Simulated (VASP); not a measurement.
**SiGe (relaxed from the layer:h-BN structure): computed properties**

These are r2SCAN meta-GGA, VASP's PBE PAW potentials (set 64) (plane waves; VASP) values and carry that method's errors.

| Quantity | Result |
|---|---|
| space group | P-6m2 (187) |
| cell | a = b = 3.940 Å, c = 18.361 Å, α = β = 90.00°, γ = 120.00° |
| band gap (over mesh and band path) | 0.03 eV |
| smallest direct gap (over mesh and band path) | 0.03 eV |
| band-edge character | direct, K to K |

```
CELL_PARAMETERS angstrom
      3.93973     0.00000     0.00000
     -1.96987     3.41191     0.00000
      0.00000     0.00000    18.36107
ATOMIC_POSITIONS crystal
  Ge 0.66667 0.33333 0.50000
  Si 0.33333 0.66667 0.50000
```

The cell holds vacuum, so volume and density refer to the whole cell. The cell holds a wide vacuum, so values per volume refer to the whole cell.

The sheet is hypothetical: a flat honeycomb built from a generated structure. By symmetry, a flat start feels no force that would buckle it, whereas honeycomb sheets of Si and Ge prefer to buckle, so this need not be the stable form. The gap is without spin–orbit coupling, which can change so small a gap at K noticeably. The length of c only sets the vacuum and isn't a property of the sheet.
